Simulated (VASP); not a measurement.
# How k-mesh and smearing change a VASP run on Pd (Palladium), part 2 of 3

How sensitive are energy and pressure of Pd (Palladium) to the k-mesh and smearing? The series runs use LDA. The start is a cell from a database of measured crystal structures.

VASP 6.6.1; LDA; plane waves and PAW (Pd).

So far. Step 8 (K-mesh: 14 14 14): Against the run before the energy moves by +15.72 meV an atom and the pressure by +0.47 GPa, after 11 cycles in 11 s.

### 9. K-mesh: 18 18 18

Input file INCAR:

```
SYSTEM = Pd
PREC = Accurate
ENCUT = 400
EDIFF = 1E-06
NELM = 100
ISMEAR = -1
SIGMA = 0.05
LREAL = .FALSE.
ALGO = Normal
GGA = CA
NBANDS = 11
LORBIT = 11
LWAVE = .FALSE.
LCHARG = .FALSE.
KPAR = 2
ISIF = 2
```

Input file POSCAR:

```
Pd
1.0
    0.0000000000      1.9465000000      1.9465000000
    1.9465000000      0.0000000000      1.9465000000
    1.9465000000      1.9465000000      0.0000000000
Pd
1
Direct
    0.0000000000      0.0000000000      0.0000000000
```

Input file KPOINTS:

```
Automatic mesh
0
Gamma
18 18 18
0 0 0
```

The projector-augmented-wave data sets are Pd (PBE family, release 64).

On the command line:

```sh
mpirun -np 2 vasp_std
```

Log:

```text
[... set-up lines as in an earlier step ...]
 entering main loop
       N       E                     dE             d eps       ncg     rms          rms(c)
DAV:   1     0.331273742464E+02    0.33127E+02   -0.43517E+03  4378   0.680E+02
DAV:   2    -0.655826506579E+01   -0.39686E+02   -0.38452E+02  4936   0.161E+02
DAV:   3    -0.699335640177E+01   -0.43509E+00   -0.43364E+00  5152   0.178E+01
DAV:   4    -0.699535773659E+01   -0.20013E-02   -0.20011E-02  5189   0.127E+00
[...]
DAV:   9    -0.651984679895E+01    0.57349E-04   -0.23442E-04  5894   0.130E-01    0.144E-02
DAV:  10    -0.651985127800E+01   -0.44790E-05   -0.38517E-06  5325   0.105E-02    0.131E-02
DAV:  11    -0.651985104270E+01    0.23530E-06   -0.54327E-08  3615   0.216E-03
   1 F= -.65198510E+01 E0= -.65107795E+01  d E =-.181430E-01
```

The job ended after 17 s (2 MPI ranks of AMD EPYC 7571, shared host; peak memory 0.2 GiB; 31 s of CPU time).

From OUTCAR (step 9):

```text
  Total       -0.7599695     -0.7599695     -0.7599695     -0.0000000     -0.0000000     -0.0000000
  in kB      -82.5493283    -82.5493283    -82.5493283     -0.0000000     -0.0000000     -0.0000000
  external PRESSURE =     -82.5493283 kB  Pullay stress =       0.0000000 kB

  FREE ENERGIE OF THE ION-ELECTRON SYSTEM (eV)
  ---------------------------------------------------
  free  energy   TOTEN  =        -6.5198510427 eV

  energy  without entropy=       -6.5017080313  energy(sigma->0) =       -6.51077954

[... 2 parts as in an earlier step ...]

[... 2 further parts left out ...]
[key lines of the parts left out:]
E-fermi :   9.4756
```

Against the run before the energy moves by -14.22 meV an atom and the pressure by -0.25 GPa, after 11 cycles in 17 s.

### 10. The k-mesh series as a table

This step: convergence of LDA results with the mesh; plane waves and PAW (VASP 6.6.1).

No new run; the numbers come from the runs before.

Differences are taken from the run with 18 18 18. Results of the series, by row:

```tsv
setting	status	energy less the reference (meV/atom)	pressure (GPa)	SCF cycles	wall time (s)
3 3 3	converged	861.8	3.649	13	2
4 4 4	converged	-141.8	-8.293	11	2.8
5 5 5	converged	164.6	-5.521	11	3.2
7 7 7	converged	1.065	-7.543	12	4.4
8 8 8	converged	28.19	-7.348	11	4.4
12 12 12	converged	-1.502	-8.472	11	8.4
14 14 14	converged	14.22	-8.006	11	10.8
18 18 18	converged	0	-8.255	11	17
```

### 11. Smearing: ISMEAR = 0, SIGMA = 0.01

This step: LDA; plane waves and PAW (Pd) (VASP 6.6.1).

Smearing steadies the sum over the Fermi surface at the price of an entropy term.

INCAR: that of step 9 with these lines changed.

```diff
@@ -5,4 +5,4 @@
 NELM = 100
-ISMEAR = -1
-SIGMA = 0.05
+ISMEAR = 0
+SIGMA = 0.01
 LREAL = .FALSE.
```

POSCAR is that of step 9.

Input file KPOINTS:

```
Automatic mesh
0
Gamma
10 10 10
0 0 0
```

On the command line:

```sh
mpirun -np 2 vasp_std
```

Log:

```text
[... set-up lines as in an earlier step ...]
 entering main loop
       N       E                     dE             d eps       ncg     rms          rms(c)
DAV:   1     0.344322637366E+02    0.34432E+02   -0.42498E+03  1042   0.669E+02
DAV:   2    -0.655816948143E+01   -0.40990E+02   -0.39703E+02  1216   0.164E+02
DAV:   3    -0.698275399502E+01   -0.42458E+00   -0.42398E+00  1244   0.180E+01
DAV:   4    -0.698469532152E+01   -0.19413E-02   -0.19408E-02  1244   0.128E+00
DAV:   5    -0.698471777116E+01   -0.22450E-04   -0.22449E-04  1326   0.125E-01    0.881E+00
DAV:   6    -0.653772542598E+01    0.44699E+00   -0.19176E+00  1271   0.112E+01    0.347E+00
DAV:   7    -0.652633036880E+01    0.11395E-01   -0.35169E-02  1357   0.110E+00    0.183E+00
DAV:   8    -0.652118025459E+01    0.51501E-02   -0.18805E-03  1285   0.425E-01    0.111E-01
DAV:   9    -0.652114739495E+01    0.32860E-04   -0.12715E-04  1388   0.981E-02    0.138E-02
DAV:  10    -0.652115171619E+01   -0.43212E-05   -0.30660E-06  1310   0.933E-03    0.974E-03
DAV:  11    -0.652115157146E+01    0.14473E-06   -0.68689E-08   850   0.177E-03
   1 F= -.65211516E+01 E0= -.65210722E+01  d E =-.158740E-03
```

It took 6.4 s on 2 MPI ranks; peak memory 0.17 GiB; 9.9 s of CPU time.

From OUTCAR (step 11):

```text
   k-points           NKPTS =     47   k-points in BZ     NKDIM =     47   number of bands    NBANDS=     11

   NELECT =      10.0000    total number of electrons

 E-fermi :   9.4811

 k-point     1 :       0.0000    0.0000    0.0000
  band No.  band energies     occupation
    ...
      2       6.6009      2.00000
      3       6.6009      2.00000
      4       6.6009      2.00000
      5       8.2507      2.00000
      6       8.2507      2.00000
      7      26.6356      0.00000
      8      31.3508      0.00000
      9      31.3508      0.00000
     10      31.3508      0.00000
     11      35.4212      0.00000

  Total       -0.7821398     -0.7821398     -0.7821398      0.0000000      0.0000000      0.0000000
  in kB      -84.9575020    -84.9575020    -84.9575020      0.0000000      0.0000000      0.0000000
  external PRESSURE =     -84.9575020 kB  Pullay stress =       0.0000000 kB

  FREE ENERGIE OF THE ION-ELECTRON SYSTEM (eV)
  ---------------------------------------------------
  free  energy   TOTEN  =        -6.5211515715 eV

  energy  without entropy=       -6.5209928313  energy(sigma->0) =       -6.52107220

[... 7 parts as in an earlier step ...]

[... 10 further parts left out ...]
```

The k-mesh is coarse for a metal.

Numbers from this step:

- irreducible k-points: 47
- free energy (TOTEN): -6.521 eV
- energy at zero smearing: -6.521 eV
- Fermi energy: 9.481 eV
- pressure: -8.496 GPa

The series starts at -6.5211 eV an atom and -8.50 GPa, after 11 cycles in 6.4 s. The entropy term T·S comes to 0.16 meV an atom in size.

### 12. Smearing: ISMEAR = 0, SIGMA = 0.05

INCAR: that of step 11 with these lines changed.

```diff
@@ -6,3 +6,3 @@
 ISMEAR = 0
-SIGMA = 0.01
+SIGMA = 0.05
 LREAL = .FALSE.
```

POSCAR is that of step 11.

KPOINTS is that of step 11.

On the command line:

```sh
mpirun -np 2 vasp_std
```

Log:

```text
[... set-up lines as in an earlier step ...]
 entering main loop
       N       E                     dE             d eps       ncg     rms          rms(c)
DAV:   1     0.344304925706E+02    0.34430E+02   -0.42498E+03  1042   0.669E+02
DAV:   2    -0.655913970737E+01   -0.40990E+02   -0.39700E+02  1216   0.164E+02
DAV:   3    -0.698369081513E+01   -0.42455E+00   -0.42373E+00  1244   0.180E+01
DAV:   4    -0.698563878123E+01   -0.19480E-02   -0.19476E-02  1244   0.128E+00
[...]
DAV:   9    -0.652209641772E+01    0.31530E-04   -0.12431E-04  1396   0.968E-02    0.138E-02
DAV:  10    -0.652210074857E+01   -0.43309E-05   -0.30038E-06  1310   0.922E-03    0.992E-03
DAV:  11    -0.652210060178E+01    0.14679E-06   -0.60970E-08   850   0.169E-03
   1 F= -.65221006E+01 E0= -.65212121E+01  d E =-.177700E-02
```

Wall time 6.8 s (2 MPI ranks); peak memory 0.17 GiB.

OUTCAR, selected parts (step 12):

```text
  Total       -0.7809197     -0.7809197     -0.7809197      0.0000000      0.0000000     -0.0000000
  in kB      -84.8249770    -84.8249770    -84.8249770      0.0000000      0.0000000     -0.0000000
  external PRESSURE =     -84.8249770 kB  Pullay stress =       0.0000000 kB

  FREE ENERGIE OF THE ION-ELECTRON SYSTEM (eV)
  ---------------------------------------------------
  free  energy   TOTEN  =        -6.5221006018 eV

  energy  without entropy=       -6.5203236058  energy(sigma->0) =       -6.52121210

[... 3 parts as in an earlier step ...]

[... 1 further part left out ...]
[key lines of the parts left out:]
E-fermi :   9.4905
```

Against the run before the energy at zero width moves by -0.14 meV an atom and the pressure by +0.01 GPa, after 11 cycles in 6.8 s. The entropy term T·S comes to 1.78 meV an atom in size.

### 13. Smearing: ISMEAR = 0, SIGMA = 0.1

INCAR: that of step 12 with these lines changed.

```diff
@@ -6,3 +6,3 @@
 ISMEAR = 0
-SIGMA = 0.05
+SIGMA = 0.1
 LREAL = .FALSE.
```

POSCAR is that of step 12.

KPOINTS is that of step 12.

On the command line:

```sh
mpirun -np 2 vasp_std
```

Log:

```text
[... set-up lines as in an earlier step ...]
 entering main loop
       N       E                     dE             d eps       ncg     rms          rms(c)
DAV:   1     0.344273953142E+02    0.34427E+02   -0.42498E+03  1042   0.669E+02
DAV:   2    -0.656188107219E+01   -0.40989E+02   -0.39699E+02  1216   0.164E+02
DAV:   3    -0.698647659084E+01   -0.42460E+00   -0.42370E+00  1244   0.180E+01
DAV:   4    -0.698842468781E+01   -0.19481E-02   -0.19478E-02  1244   0.128E+00
[...]
DAV:   9    -0.652505133106E+01    0.28840E-04   -0.11948E-04  1396   0.946E-02    0.135E-02
DAV:  10    -0.652505563001E+01   -0.42989E-05   -0.29054E-06  1310   0.914E-03    0.964E-03
DAV:  11    -0.652505548738E+01    0.14263E-06   -0.71448E-08   850   0.175E-03
   1 F= -.65250555E+01 E0= -.65207134E+01  d E =-.868423E-02
```

Wall time 5.8 s (2 MPI ranks); peak memory 0.17 GiB.

Parts of OUTCAR (step 13):

```text
  Total       -0.7738673     -0.7738673     -0.7738673      0.0000000      0.0000000      0.0000000
  in kB      -84.0589342    -84.0589342    -84.0589342      0.0000000      0.0000000      0.0000000
  external PRESSURE =     -84.0589342 kB  Pullay stress =       0.0000000 kB

  FREE ENERGIE OF THE ION-ELECTRON SYSTEM (eV)
  ---------------------------------------------------
  free  energy   TOTEN  =        -6.5250554874 eV

  energy  without entropy=       -6.5163712607  energy(sigma->0) =       -6.52071337

[... 3 parts as in an earlier step ...]

[... 1 further part left out ...]
[key lines of the parts left out:]
E-fermi :   9.4900
```

Against the run before the energy at zero width moves by +0.50 meV an atom and the pressure by +0.08 GPa, after 11 cycles in 5.8 s. The entropy term T·S comes to 8.68 meV an atom in size.

### 14. Smearing: ISMEAR = 0, SIGMA = 0.2

INCAR: that of step 13 with these lines changed.

```diff
@@ -6,3 +6,3 @@
 ISMEAR = 0
-SIGMA = 0.1
+SIGMA = 0.2
 LREAL = .FALSE.
```

POSCAR is that of step 13.

KPOINTS is that of step 13.

On the command line:

```sh
mpirun -np 2 vasp_std
```

Log:

```text
[... set-up lines as in an earlier step ...]
 entering main loop
       N       E                     dE             d eps       ncg     rms          rms(c)
DAV:   1     0.344179213833E+02    0.34418E+02   -0.42498E+03  1042   0.669E+02
DAV:   2    -0.657482989182E+01   -0.40993E+02   -0.39691E+02  1216   0.164E+02
DAV:   3    -0.700035199275E+01   -0.42552E+00   -0.42456E+00  1244   0.180E+01
DAV:   4    -0.700230711425E+01   -0.19551E-02   -0.19548E-02  1244   0.129E+00
[...]
DAV:   9    -0.653870029713E+01    0.25227E-04   -0.11430E-04  1399   0.920E-02    0.132E-02
DAV:  10    -0.653870453688E+01   -0.42397E-05   -0.26276E-06  1318   0.896E-03    0.911E-03
DAV:  11    -0.653870440606E+01    0.13082E-06   -0.88572E-08   856   0.192E-03
   1 F= -.65387044E+01 E0= -.65208776E+01  d E =-.356537E-01
```

It took 5.6 s on 2 MPI ranks; peak memory 0.16 GiB; 8.7 s of CPU time.

OUTCAR, selected parts (step 14):

```text
  Total       -0.7497210     -0.7497210     -0.7497210     -0.0000000     -0.0000000     -0.0000000
  in kB      -81.4361103    -81.4361103    -81.4361103     -0.0000000     -0.0000000     -0.0000000
  external PRESSURE =     -81.4361103 kB  Pullay stress =       0.0000000 kB

  FREE ENERGIE OF THE ION-ELECTRON SYSTEM (eV)
  ---------------------------------------------------
  free  energy   TOTEN  =        -6.5387044061 eV

  energy  without entropy=       -6.5030507331  energy(sigma->0) =       -6.52087757

[... 3 parts as in an earlier step ...]

[... 1 further part left out ...]
[key lines of the parts left out:]
E-fermi :   9.5106
```

Against the run before the energy at zero width moves by -0.16 meV an atom and the pressure by +0.26 GPa, after 11 cycles in 5.6 s. The entropy term T·S comes to 35.65 meV an atom in size.

### 15. Smearing: ISMEAR = 0, SIGMA = 0.5

INCAR: that of step 14 with these lines changed.

```diff
@@ -6,3 +6,3 @@
 ISMEAR = 0
-SIGMA = 0.2
+SIGMA = 0.5
 LREAL = .FALSE.
```

POSCAR is that of step 14.

KPOINTS is that of step 14.

On the command line:

```sh
mpirun -np 2 vasp_std
```

Log:

```text
[... set-up lines as in an earlier step ...]
 entering main loop
       N       E                     dE             d eps       ncg     rms          rms(c)
DAV:   1     0.343700043587E+02    0.34370E+02   -0.42498E+03  1042   0.669E+02
DAV:   2    -0.666198692967E+01   -0.41032E+02   -0.39673E+02  1216   0.164E+02
DAV:   3    -0.709020590270E+01   -0.42822E+00   -0.42729E+00  1244   0.180E+01
DAV:   4    -0.709218829526E+01   -0.19824E-02   -0.19821E-02  1244   0.130E+00
[...]
DAV:   9    -0.661992752531E+01    0.30755E-04   -0.15296E-04  1411   0.106E-01    0.137E-02
DAV:  10    -0.661993190753E+01   -0.43822E-05   -0.23987E-06  1317   0.110E-02    0.105E-02
DAV:  11    -0.661993173498E+01    0.17255E-06   -0.46278E-08   871   0.175E-03
   1 F= -.66199317E+01 E0= -.65320227E+01  d E =-.175818E+00
```

Wall time 7 s (2 MPI ranks); peak memory 0.17 GiB.

OUTCAR, selected parts (step 15):

```text
  Total       -0.6647720     -0.6647720     -0.6647720      0.0000000      0.0000000      0.0000000
  in kB      -72.2087941    -72.2087941    -72.2087941      0.0000000      0.0000000      0.0000000
  external PRESSURE =     -72.2087941 kB  Pullay stress =       0.0000000 kB

  FREE ENERGIE OF THE ION-ELECTRON SYSTEM (eV)
  ---------------------------------------------------
  free  energy   TOTEN  =        -6.6199317350 eV

  energy  without entropy=       -6.4441135855  energy(sigma->0) =       -6.53202266

[... 3 parts as in an earlier step ...]

[... 1 further part left out ...]
[key lines of the parts left out:]
E-fermi :   9.5930
```

Against the run before the energy at zero width moves by -11.15 meV an atom and the pressure by +0.92 GPa, after 11 cycles in 7 s. The entropy term T·S comes to 175.82 meV an atom in size.

### 16. Smearing: ISMEAR = 2, SIGMA = 0.01

INCAR: that of step 15 with these lines changed.

```diff
@@ -5,4 +5,4 @@
 NELM = 100
-ISMEAR = 0
-SIGMA = 0.5
+ISMEAR = 2
+SIGMA = 0.01
 LREAL = .FALSE.
```

POSCAR is that of step 15.

KPOINTS is that of step 15.

On the command line:

```sh
mpirun -np 2 vasp_std
```

Log:

```text
[... set-up lines as in an earlier step ...]
 entering main loop
       N       E                     dE             d eps       ncg     rms          rms(c)
DAV:   1     0.344324743385E+02    0.34432E+02   -0.42498E+03  1042   0.669E+02
DAV:   2    -0.655811723164E+01   -0.40991E+02   -0.39705E+02  1216   0.164E+02
DAV:   3    -0.698269735061E+01   -0.42458E+00   -0.42399E+00  1244   0.180E+01
DAV:   4    -0.698463260084E+01   -0.19353E-02   -0.19350E-02  1244   0.128E+00
[...]
DAV:   9    -0.652104420622E+01    0.33114E-04   -0.12564E-04  1388   0.976E-02    0.139E-02
DAV:  10    -0.652104850686E+01   -0.43006E-05   -0.33164E-06  1302   0.955E-03    0.897E-03
DAV:  11    -0.652104837877E+01    0.12810E-06   -0.11048E-07   850   0.232E-03
   1 F= -.65210484E+01 E0= -.65210361E+01  d E =-.489542E-04
```

Run time: 6 s. Hardware: 2 MPI ranks; peak memory 0.17 GiB; 9.4 s of CPU time.

Parts of OUTCAR (step 16):

```text
  Total       -0.7822817     -0.7822817     -0.7822817      0.0000000      0.0000000      0.0000000
  in kB      -84.9729155    -84.9729155    -84.9729155      0.0000000      0.0000000      0.0000000
  external PRESSURE =     -84.9729155 kB  Pullay stress =       0.0000000 kB

  FREE ENERGIE OF THE ION-ELECTRON SYSTEM (eV)
  ---------------------------------------------------
  free  energy   TOTEN  =        -6.5210483788 eV

  energy  without entropy=       -6.5209994245  energy(sigma->0) =       -6.52103614

[... 3 parts as in an earlier step ...]

[... 1 further part left out ...]
[key lines of the parts left out:]
E-fermi :   9.4789
```

Against the first of the series the energy at zero width moves by +0.04 meV an atom while the pressure stays within 0.01 GPa, after 11 cycles in 6 s. The entropy term T·S comes to 0.05 meV an atom in size.

### 17. Smearing: ISMEAR = 2, SIGMA = 0.05

INCAR: that of step 16 with these lines changed.

```diff
@@ -6,3 +6,3 @@
 ISMEAR = 2
-SIGMA = 0.01
+SIGMA = 0.05
 LREAL = .FALSE.
```

POSCAR is that of step 16.

KPOINTS is that of step 16.

On the command line:

```sh
mpirun -np 2 vasp_std
```

Log:

```text
[... set-up lines as in an earlier step ...]
 entering main loop
       N       E                     dE             d eps       ncg     rms          rms(c)
DAV:   1     0.344319996718E+02    0.34432E+02   -0.42498E+03  1042   0.669E+02
DAV:   2    -0.655803339071E+01   -0.40990E+02   -0.39698E+02  1216   0.164E+02
DAV:   3    -0.698277267321E+01   -0.42474E+00   -0.42390E+00  1244   0.180E+01
DAV:   4    -0.698472322776E+01   -0.19506E-02   -0.19501E-02  1244   0.128E+00
[...]
DAV:   9    -0.652120409419E+01    0.33669E-04   -0.12889E-04  1391   0.988E-02    0.140E-02
DAV:  10    -0.652120844018E+01   -0.43460E-05   -0.30952E-06  1310   0.935E-03    0.999E-03
DAV:  11    -0.652120829243E+01    0.14775E-06   -0.58549E-08   850   0.170E-03
   1 F= -.65212083E+01 E0= -.65211378E+01  d E =-.281905E-03
```

It took 5.8 s on 2 MPI ranks; peak memory 0.17 GiB.

Parts of OUTCAR (step 17):

```text
  Total       -0.7819664     -0.7819664     -0.7819664     -0.0000000      0.0000000     -0.0000000
  in kB      -84.9386671    -84.9386671    -84.9386671     -0.0000000      0.0000000     -0.0000000
  external PRESSURE =     -84.9386671 kB  Pullay stress =       0.0000000 kB

 POSITION                                       TOTAL-FORCE (eV/Angst)
 -----------------------------------------------------------------------------------
      0.00000      0.00000      0.00000         0.000000     -0.000000     -0.000000
 -----------------------------------------------------------------------------------
    total drift:                                0.000000     -0.000000      0.000000

  FREE ENERGIE OF THE ION-ELECTRON SYSTEM (eV)
  ---------------------------------------------------
  free  energy   TOTEN  =        -6.5212082924 eV

  energy  without entropy=       -6.5209263876  energy(sigma->0) =       -6.52113782

[... 2 parts as in an earlier step ...]

[... 1 further part left out ...]
[key lines of the parts left out:]
E-fermi :   9.4896
```

Against the run before the energy at zero width moves by -0.10 meV an atom while the pressure stays within 0.01 GPa, after 11 cycles in 5.8 s. The entropy term T·S comes to 0.28 meV an atom in size.

### 18. Smearing: ISMEAR = 2, SIGMA = 0.1

INCAR: that of step 17 with these lines changed.

```diff
@@ -6,3 +6,3 @@
 ISMEAR = 2
-SIGMA = 0.05
+SIGMA = 0.1
 LREAL = .FALSE.
```

POSCAR is that of step 17.

KPOINTS is that of step 17.

On the command line:

```sh
mpirun -np 2 vasp_std
```

Log:

```text
[... set-up lines as in an earlier step ...]
 entering main loop
       N       E                     dE             d eps       ncg     rms          rms(c)
DAV:   1     0.344313902803E+02    0.34431E+02   -0.42498E+03  1042   0.669E+02
DAV:   2    -0.655834068872E+01   -0.40990E+02   -0.39701E+02  1216   0.164E+02
DAV:   3    -0.698281862314E+01   -0.42448E+00   -0.42367E+00  1244   0.180E+01
DAV:   4    -0.698476607542E+01   -0.19475E-02   -0.19471E-02  1244   0.128E+00
[...]
DAV:   9    -0.652108789228E+01    0.31928E-04   -0.12487E-04  1396   0.971E-02    0.139E-02
DAV:  10    -0.652109222670E+01   -0.43344E-05   -0.30184E-06  1310   0.923E-03    0.992E-03
DAV:  11    -0.652109207781E+01    0.14889E-06   -0.59858E-08   850   0.168E-03
   1 F= -.65210921E+01 E0= -.65214079E+01  d E =0.126347E-02
```

The job ended after 6.8 s (2 MPI ranks; peak memory 0.17 GiB; 11 s of CPU time).

Parts of OUTCAR (step 18):

```text
  Total       -0.7845955     -0.7845955     -0.7845955     -0.0000000     -0.0000000      0.0000000
  in kB      -85.2242446    -85.2242446    -85.2242446     -0.0000000     -0.0000000      0.0000000
  external PRESSURE =     -85.2242446 kB  Pullay stress =       0.0000000 kB

 POSITION                                       TOTAL-FORCE (eV/Angst)
 -----------------------------------------------------------------------------------
      0.00000      0.00000      0.00000         0.000000      0.000000     -0.000000
 -----------------------------------------------------------------------------------
    total drift:                                0.000000     -0.000000      0.000000

  FREE ENERGIE OF THE ION-ELECTRON SYSTEM (eV)
  ---------------------------------------------------
  free  energy   TOTEN  =        -6.5210920778 eV

  energy  without entropy=       -6.5223555501  energy(sigma->0) =       -6.52140795

[... 2 parts as in an earlier step ...]

[... 1 further part left out ...]
[key lines of the parts left out:]
E-fermi :   9.4900
```

Against the run before the energy at zero width moves by -0.27 meV an atom and the pressure by -0.03 GPa, after 11 cycles in 6.8 s. The entropy term T·S comes to 1.26 meV an atom in size.

(Continued in part 3 of 3.)

[Lines on the potential files, build, host, timing and source positions are cut from VASP's logs without a mark.]

[Logs are printed without paths, hosts, clocks, repeated set-up lines and the standing remarks that a program may print on its own settings, such as how far it seeks lower states.]

[Hosts, paths, dates, database ids (printed as entryN), source tags and the programs' standing remarks are cut or masked in the printed files.]

[A measured line is paired with the nearest computed mode of its activity, which favours agreement.]

[In band tables of VASP the shares of atoms and orbitals are scaled to a sum of 1 inside the atoms' spheres.]
